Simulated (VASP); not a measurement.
VASP runs on YGe (atoms displaced from the space group 63 structure) share one base input (PBEsol GGA, plane waves, VASP's PBE PAW potentials (set 64)) and change the settings named in each case.

INCAR:
```
LASPH  =  .TRUE.
LREAL  =  .FALSE.
GGA  =  PS   # PBEsol
ALGO  =  Normal   # blocked Davidson
NELM  =  100
SIGMA  =  0.136   # width (eV)
LMAXMIX  =  4
ISMEAR  =  -1
LWAVE  =  .FALSE.
ISIF  =  2   # forces and stress, cell fixed
ENCUT  =  300   # plane-wave cut-off (eV)
EDIFF  =  1E-6
PREC  =  Accurate
LCHARG  =  .FALSE.
SYSTEM  =  YGe
```

### KPOINTS
```
K-points
0
Gamma
  4 4 4
0 0 0
```

### POSCAR
```
YGe
1
    2.1412800000    -5.3622000000     0.0000000000
    2.1412800000     5.3622000000     0.0000000000
    0.0000000000     0.0000000000     3.9546000000
Y Ge
2 2
Direct
  0.1432840000   0.8714510000   0.2486220000
  0.8660000000   0.1446020000   0.7433660000
  0.4177620000   0.5850120000   0.2709150000
  0.5729550000   0.3989360000   0.7370970000
```

POTCAR, in this order: Y_sv Ge_d (PBE.64 set). Program: vasp_std.

| change | E(σ→0) (eV/atom) | pressure (GPa) | largest force (eV/Å) | −TS (eV) |
|---|---|---|---|---|
| base run | -6.8284 | -2.59 | 0.723 | -0.1096 |
| GGA removed, POTCAR Y_sv Ge_d (LDA.64 set) | -7.0327 | -4.86 | 0.680 | -0.1128 |
| GGA_COMPAT = .FALSE., LNONCOLLINEAR = .TRUE., LSORBIT = .TRUE., MAGMOM = 0.0 0.0 0.0 0.0 0.0 0.0 0.0 0.0 0.0 0.0 0.0 0.0, program vasp_ncl | -6.8574 | -2.58 | 0.723 | -0.1097 |
| KPOINTS 2×2×2 Γ-centred mesh | -6.8223 | -3.21 | 1.083 | -0.1103 |
 Energies of different potentials or functionals have different zeros. At this cut-off the stress carries a Pulay error, which pulls relaxed volumes low.

The structure comes from a computed database's YGe entry; how it stands against other phases isn't given here. The cell was not relaxed at this level, atoms are displaced from their ideal sites, and it may have been scaled.
